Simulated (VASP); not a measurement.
A convergence study with VASP on NaCl (rock salt): a few settings are varied, all else stays as given below, so the limit is that of these other settings. The cell's lengths are 1 % over those of the tabulated start and one atom is moved, so it is off equilibrium.

```xyz
2
Lattice="0.0000 2.8482 2.8482 2.8482 0.0000 2.8482 2.8482 2.8482 0.0000" Properties=species:S:1:pos:R:3 pbc="T T T"
Na     0.0000     0.0000     0.0000
Cl     2.9088     2.8482     2.8482
```

Computed with PBE GGA, VASP's PBE PAW potentials (set 64) (plane waves; VASP 6.6.1). The last row used: ADDGRID = .TRUE., 500 eV cut-off, 9×9×9 Γ-centred mesh, Gaussian smearing of 0.050 eV, potentials Na_pv Cl.

Gaps are read on the run's mesh, which can miss a band edge.

| setting | E (eV/atom) | pressure (GPa) | gap on the mesh (eV) | plane waves |
|---|---|---|---|---|
| ADDGRID = unset, ENCUT = 200, PREC = Low | -3.2588 | -24.59 | 4.972 | 310 |
| ADDGRID = unset, ENCUT = 200, PREC = Normal | -3.2536 | -24.65 | 4.969 | 310 |
| ADDGRID = .TRUE., ENCUT = 200, PREC = Normal | -3.2531 | -24.61 | 4.969 | 310 |
| ADDGRID = .TRUE., ENCUT = 200, PREC = Accurate | ? | ? | ? | 310 |
| ADDGRID = unset, ENCUT = 300, PREC = Low | -3.3963 | -0.11 | 4.999 | 556 |
| ADDGRID = unset, ENCUT = 300, PREC = Normal | -3.3879 | -0.23 | 4.989 | 556 |
| ADDGRID = .TRUE., ENCUT = 300, PREC = Normal | -3.3878 | -0.23 | 4.988 | 556 |
| ADDGRID = .TRUE., ENCUT = 300, PREC = Accurate | -3.3879 | -0.23 | 4.989 | 556 |
| ADDGRID = unset, ENCUT = 400, PREC = Low | -3.3937 | 0.14 | 4.996 | 869 |
| ADDGRID = unset, ENCUT = 400, PREC = Normal | -3.3879 | -0.15 | 4.992 | 869 |
| ADDGRID = .TRUE., ENCUT = 400, PREC = Normal | -3.3877 | -0.15 | 4.992 | 869 |
| ADDGRID = .TRUE., ENCUT = 400, PREC = Accurate | -3.3878 | -0.15 | 4.992 | 869 |
| ADDGRID = unset, ENCUT = 500, PREC = Low | -3.3883 | -0.03 | 4.994 | 1211 |
| ADDGRID = unset, ENCUT = 500, PREC = Normal | -3.3878 | -0.02 | 4.995 | 1211 |
| ADDGRID = .TRUE., ENCUT = 500, PREC = Normal | -3.3877 | -0.03 | 4.995 | 1211 |
| ADDGRID = .TRUE., ENCUT = 500, PREC = Accurate | -3.3878 | -0.03 | 4.995 | 1211 |

Some entries are withheld; supply them.

- ADDGRID = .TRUE., ENCUT = 200, PREC = Accurate, E (eV/atom): -3.2437
- ADDGRID = .TRUE., ENCUT = 200, PREC = Accurate, pressure (GPa): -24.85
- ADDGRID = .TRUE., ENCUT = 200, PREC = Accurate, gap on the mesh (eV): 4.955

Left out are rungs that failed or repeat a setting and relaxations that didn't move; long series are thinned to 24 rows.

The compound is NaCl in the rock salt structure. The cell was not relaxed at this level, it is distorted from the ideal structure.
